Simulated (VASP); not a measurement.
Consider the following.

```
CELL_PARAMETERS angstrom
      0.00000     3.35214     3.35214
      3.35214     0.00000     3.35214
      3.35214     3.35214     0.00000
ATOMIC_POSITIONS crystal
  Mg 0.25000 0.25000 0.25000
  Mg 0.75000 0.75000 0.75000
  Sn 0.00000 0.00000 0.00000
```

All values below come from optB88-vdW, VASP's PBE PAW potentials (set 64) (plane waves; VASP 6.6.1). Run with 520 eV cut-off, 8×8×8 Γ-centred mesh, first-order Methfessel-Paxton smearing of 0.10 eV, potentials Mg Sn_d.

**Question.** Give the stress tensor in GPa (positive for a compressed cell).

**Answer.** 
```
1.34  0.00  0.00
0.00  1.34  0.00
0.00  0.00  1.34
```
The pressure is its mean diagonal, 1.34 GPa.

The compound is Mg2Sn in the antifluorite structure. This cell is one point of a volume scan, at 0.97 of the reference volume.
